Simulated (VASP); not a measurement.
# GdIr3 (Pm-3m) in VASP: single point with PBEsol

Aim: the single point of GdIr3 with PBEsol.

Everything below comes from runs of VASP 6.6.1. Logs are shortened: lines on timing, memory, paths and dates and some standing lists are left out, and cuts for length are marked.

### 1 The cell of the first run

Symmetry: Pm-3m, No. 221, cubic system. Conventional cell: a = 3.988 Å, b = 3.988 Å, c = 3.988 Å, α = 90.00°, β = 90.00°, γ = 90.00°. Within 3.7 Å of Gd (site symmetry m-3m) lie 12 Ir at 2.82 Å. Ir (site symmetry 4/mmm) has 4 Gd at 2.82 Å and 8 Ir at 2.82 Å within 3.7 Å.

### 2 Single point, PBEsol, collinear spin, ferromagnetic start (15.86 Å³/atom)

INCAR

```
PREC = Accurate
ENCUT = 690
EDIFF = 1E-6
ISMEAR = 0
SIGMA = 0.05
LREAL = False
LASPH = True
NELM = 300
ALGO = All
ISIF = 2
LWAVE = False
LCHARG = False
ISPIN = 2
MAGMOM = 7.54 0 0 0
LORBIT = 11
LMAXMIX = 6
GGA = PS
NBANDS = 34
GGA_COMPAT = False
ISEARCH = 1
KPAR = 4
```

KPOINTS

```
regular mesh
0
Gamma
  8 8 8
```

POSCAR

```
GdIr3
1.0
    3.9879344979      0.0000000000      0.0000000000
    0.0000000000      3.9879344979      0.0000000000
    0.0000000000      0.0000000000      3.9879344979
Gd Ir
1 3
Direct
    0.0000000000      0.0000000000      0.0000000000
    0.0000000000      0.5000000000      0.5000000000
    0.5000000000      0.5000000000      0.0000000000
    0.5000000000      0.0000000000      0.5000000000
```

Potentials or basis: VASP PAW PBE potentials, release 64 (Gd, Ir).

The run is started by

```
> cat potpaw_PBE.64/Gd/POTCAR potpaw_PBE.64/Ir/POTCAR > POTCAR
> mpirun -np 4 vasp_std > vasp.out
```

OUTCAR:

```text
PREC = Accurate
   ENCUT = 690
   EDIFF = 1E-6
   ISMEAR = 0
   LREAL = False
   LASPH = True
   NELM = 300
   ISIF = 2
   ISPIN = 2
   LORBIT = 11
   GGA = PS

 ion  position               nearest neighbor table
   1  0.000  0.000  0.000-   2 2.82   3 2.82   4 2.82   2 2.82   4 2.82   2 2.82   3 2.82   2 2.82
                             3 2.82   4 2.82   4 2.82   3 2.82
   2  0.000  0.500  0.500-   1 2.82   3 2.82   4 2.82   1 2.82   3 2.82   1 2.82   4 2.82   1 2.82
                             3 2.82   4 2.82   3 2.82   4 2.82
   3  0.500  0.500  0.000-   1 2.82   2 2.82   4 2.82   2 2.82   4 2.82   1 2.82   4 2.82   4 2.82
                             1 2.82   2 2.82   2 2.82   1 2.82
   4  0.500  0.000  0.500-   1 2.82   2 2.82   3 2.82   1 2.82   3 2.82   2 2.82   3 2.82   3 2.82
                             1 2.82   2 2.82   1 2.82   2 2.82

  LATTYP: Found a simple cubic cell.
 ALAT       =     3.9879344979

  Lattice vectors:

 A1 = (   3.9879344979,   0.0000000000,   0.0000000000)
 A2 = (   0.0000000000,   3.9879344979,   0.0000000000)
 A3 = (   0.0000000000,   0.0000000000,   3.9879344979)

Analysis of symmetry for initial positions (statically):
=====================================================================
 Subroutine PRICEL returns:
 Original cell was already a primitive cell.

 Routine SETGRP: Setting up the symmetry group for a
 simple cubic supercell.

 Subroutine GETGRP returns: Found 48 space group operations
 (whereof 48 operations were pure point group operations)
 out of a pool of 48 trial point group operations.

The static configuration has the point symmetry O_h .

Analysis of symmetry for dynamics (positions and initial velocities):
=====================================================================
 Subroutine PRICEL returns:
 Original cell was already a primitive cell.

 Routine SETGRP: Setting up the symmetry group for a
 simple cubic supercell.

 Subroutine GETGRP returns: Found 48 space group operations
 (whereof 48 operations were pure point group operations)
 out of a pool of 48 trial point group operations.

The dynamic configuration has the point symmetry O_h .

Analysis of structural, dynamic, and magnetic symmetry:
=====================================================================
 Subroutine PRICEL returns:
 Original cell was already a primitive cell.

 Routine SETGRP: Setting up the symmetry group for a
 simple cubic supercell.

 Subroutine GETGRP returns: Found 48 space group operations
 (whereof 48 operations were pure point group operations)
 out of a pool of 48 trial point group operations.

The overall configuration has the point symmetry O_h .

 Subroutine INISYM returns: Found 48 space group operations
 (whereof 48 operations are pure point group operations),
 and found     1 'primitive' translations

----------------------------------------------------------------------------------------

                                     Primitive cell

  volume of cell :      63.4226

  direct lattice vectors                    reciprocal lattice vectors
     3.987934498  0.000000000  0.000000000     0.250756375  0.000000000  0.000000000
     0.000000000  3.987934498  0.000000000     0.000000000  0.250756375  0.000000000
     0.000000000  0.000000000  3.987934498     0.000000000  0.000000000  0.250756375

  length of vectors
     3.987934498  3.987934498  3.987934498     0.250756375  0.250756375  0.250756375

  position of ions in fractional coordinates (direct lattice)
     0.000000000  0.000000000  0.000000000
     0.000000000  0.500000000  0.500000000
     0.500000000  0.500000000  0.000000000
     0.500000000  0.000000000  0.500000000

  ion indices of the primitive-cell ions
   primitive index   ion index
                 1           1
                 2           2
                 3           3
                 4           4

----------------------------------------------------------------------------------------

 KPOINTS: regular mesh

Automatic generation of k-mesh.
 Grid dimensions read from file:
 generate k-points for:    8    8    8

[... 22 lines left out ...]
  0.250000  0.000000  0.000000      6.000000
  0.375000  0.000000  0.000000      6.000000
  0.500000  0.000000  0.000000      3.000000
  0.125000  0.125000  0.000000     12.000000
[... 16 lines left out ...]
  0.375000  0.375000  0.125000     24.000000
  0.500000  0.375000  0.125000     24.000000
 [... further k-points ...]
   k-points           NKPTS =     35   k-points in BZ     NKDIM =     35   number of bands    NBANDS=     34
   number of dos      NEDOS =    301   number of ions     NIONS =      4
   total plane-waves  NPLWV =  46656
   dimension x,y,z NGX =    36 NGY =   36 NGZ =   36
   dimension x,y,z NGXF=    72 NGYF=   72 NGZF=   72
   ions per type =               1   3
   NGX,Y,Z   is equivalent  to a cutoff of  15.01, 15.01, 15.01 a.u.
   NGXF,Y,Z  is equivalent  to a cutoff of  30.01, 30.01, 30.01 a.u.
 SYSTEM =  unknown system
   PREC   = accura    normal or accurate (medium, high low for compatibility)
   ISTART =      0    job   : 0-new  1-cont  2-samecut
   ICHARG =      2    charge: 1-file 2-atom 10-const
   ISPIN  =      2    spin polarized calculation?
   LNONCOLLINEAR =      F non collinear calculations
   LSORBIT =      F    spin-orbit coupling
   LASPH  =      T    aspherical Exc in radial PAW
   ENCUT  =  690.0 eV  50.71 Ry    7.12 a.u.   8.54  8.54  8.54*2*pi/ulx,y,z
   NELM   =    300;   NELMIN=  2; NELMDL= -5     # of ELM steps
   EDIFF  = 0.1E-05   stopping-criterion for ELM
   LREAL  =      F    real-space projection
   EDIFFG = 0.1E-04   stopping-criterion for IOM
   NSW    =      0    number of steps for IOM
   IBRION =     -1    ionic relax: 0-MD 1-quasi-New 2-CG
   NFREE  =      0    steps in history (QN), initial steepest desc. (CG)
   ISIF   =      2    stress and relaxation
   ISYM   =      2    0-nonsym 1-usesym 2-fastsym
   POTIM  = 0.5000    time-step for ionic-motion
   TEBEG  =    0.0;   TEEND  =   0.0 temperature during run
   PSTRESS=    0.0 pullay stress
   NELECT =      45.0000    total number of electrons
   NUPDOWN=      -1.0000    fix difference up-down
   EMIN   =  10.00;   EMAX   =-10.00  energy-range for DOS
   EFERMI =   0.00;   METHOD = LEGACY
   ISMEAR =     0;   SIGMA  =   0.05  broadening in eV -4-tet -1-fermi 0-gaus
   EFERMI_NEDOS =   21; number of points for ismear=-14 and -15
   IALGO  =     58    algorithm
   IMIX   =      4    mixing-type and parameters
     AMIX     =   0.40;   BMIX     =  1.00
     AMIX_MAG =   1.60;   BMIX_MAG =  1.00
  volume/ion in A,a.u.               =      15.86       107.00
  Fermi-wavevector in a.u.,A,eV,Ry     =   1.460151  2.759285 29.008162  2.132040
  Thomas-Fermi vector in A             =   2.576634
   LORBIT       =     11    0 simple, 1 ext, 2 COOP (PROOUT), +10 PAW based schemes
   GGA     = PS    functional components
   LHFCALC =     F    Hartree Fock is set to
   AEXX    =    0.0000 exact exchange contribution
   IVDW    =     0    specifies the selected vdW correction
   LEPSILON=     F    determine dielectric tensor
   LRPA    =     F    only Hartree local field effects (RPA)
 spin polarized calculation
 Gauss-broadening in eV      SIGMA  =   0.05
  energy-cutoff  :      690.00
  volume of cell :       63.42
 maximum number of plane-waves:      2626
 NGX is ok and might be reduce to    36
   NGX = 17   NGY = 17   NGZ = 17

 number of electron      44.9999997 magnetization       6.7087248

 Free energy of the ion-electron system (eV)
  ---------------------------------------------------
  ext. energy  EPLUGINS =         0.00000000
  ---------------------------------------------------
  free energy    TOTEN  =       -42.82256821 eV

  energy without entropy =      -42.81473223  energy(sigma->0) =      -42.81865022

 E-fermi :   7.5532     XC(G=0): -13.5486

 val. band max:        7.5463662644   @ k =   0.2500   0.2500   0.0000
 cond. band min:       7.5541117084   @ k =   0.3750   0.3750   0.0000
 fundamental gap:      0.0077454441
 Fermi energy:         7.5531822858

 spin component 1

 k-point     1 :       0.0000    0.0000    0.0000
  band No.  band energies     occupation
      1     -35.4621      1.00000
      2     -13.0642      1.00000
      3     -13.0642      1.00000
      4     -13.0642      1.00000
      5      -1.0656      1.00000
      6       1.5920      1.00000
[... 877 lines left out ...]
     33      13.3126      0.00000
     34      15.6731      0.00000

 [... further k-points ...]

 spin component 2

 k-point     1 :       0.0000    0.0000    0.0000
  band No.  band energies     occupation
      1     -32.4267      1.00000
      2     -10.9656      1.00000
      3     -10.9656      1.00000
      4     -10.9656      1.00000
      5      -0.9793      1.00000
      6       1.6595      1.00000
[... 877 lines left out ...]
     33      14.1655      0.00000
     34      16.2321      0.00000

 [... further k-points ...]

------------------------ aborting loop because EDIFF is reached ----------------------------------------

  FORCE on cell =-STRESS in cart. coord.  units (eV):
  Direction    XX          YY          ZZ          XY          YZ          ZX
  --------------------------------------------------------------------------------------
  -------------------------------------------------------------------------------------
  Total        2.1956123      2.1956123      2.1956123      0.0000000      0.0000000     -0.0000000
  in kB       55.4654044     55.4654044     55.4654044      0.0000000      0.0000000     -0.0000000
  external PRESSURE =      55.4654044 kB  Pullay stress =       0.0000000 kB

 VOLUME and BASIS-vectors are now :
 -----------------------------------------------------------------------------
  energy-cutoff  :      690.00
  volume of cell :       63.42
      direct lattice vectors                 reciprocal lattice vectors
     3.987934498  0.000000000  0.000000000     0.250756375  0.000000000  0.000000000
     0.000000000  3.987934498  0.000000000     0.000000000  0.250756375  0.000000000
     0.000000000  0.000000000  3.987934498     0.000000000  0.000000000  0.250756375

 POSITION                                       TOTAL-FORCE (eV/Angst)
 -----------------------------------------------------------------------------------
      0.00000      0.00000      0.00000         0.000000      0.000000      0.000000
      0.00000      1.99397      1.99397         0.000000      0.000000      0.000000
      1.99397      1.99397      0.00000         0.000000      0.000000      0.000000
      1.99397      0.00000      1.99397         0.000000      0.000000      0.000000
 -----------------------------------------------------------------------------------
    total drift:                                0.000000      0.000000      0.000000

  FREE ENERGIE OF THE ION-ELECTRON SYSTEM (eV)
  ---------------------------------------------------
  free  energy   TOTEN  =       -42.8225682146 eV

  energy  without entropy=      -42.8147337096  energy(sigma->0) =      -42.81865096

 total charge

# of ion       s       p       d       f       tot
--------------------------------------------------
    1        2.067   5.628   0.767   7.046  15.508
    2        0.698   0.542   7.063   0.000   8.303
    3        0.698   0.542   7.063   0.000   8.303
    4        0.698   0.542   7.063   0.000   8.303
--------------------------------------------------
tot          4.161   7.254  21.958   7.046  40.418

 magnetization (x)

# of ion       s       p       d       f       tot
--------------------------------------------------
    1        0.002  -0.059   0.063   6.724   6.730
    2       -0.004   0.003  -0.072   0.000  -0.073
    3       -0.004   0.003  -0.072   0.000  -0.073
    4       -0.004   0.003  -0.072   0.000  -0.073
--------------------------------------------------
tot         -0.010  -0.050  -0.155   6.724   6.510
```

Wall time 5.2 min (4 MPI ranks of AMD EPYC 7R43 (Zen 3), shared host); peak memory 0.53 GiB.

Results:

| Item | Value |
| --- | --- |
| Free energy | -42.8226 eV |
| Pressure | 5.5 GPa |
| Net moment | 6.71 μB per cell |
| Site moments | Gd +6.73; Ir -0.07 μB |
| Valence electrons inside the program's atomic spheres | Gd 15.51; Ir 8.30 |

Caveat: the cell stands under pressure; the PAW data sets were made with another functional, which shifts forces and pressure a little; spin-orbit coupling is left out, which moves the levels of the heavy elements; semilocal functionals describe open f shells poorly, which spoils levels, moments and volumes.
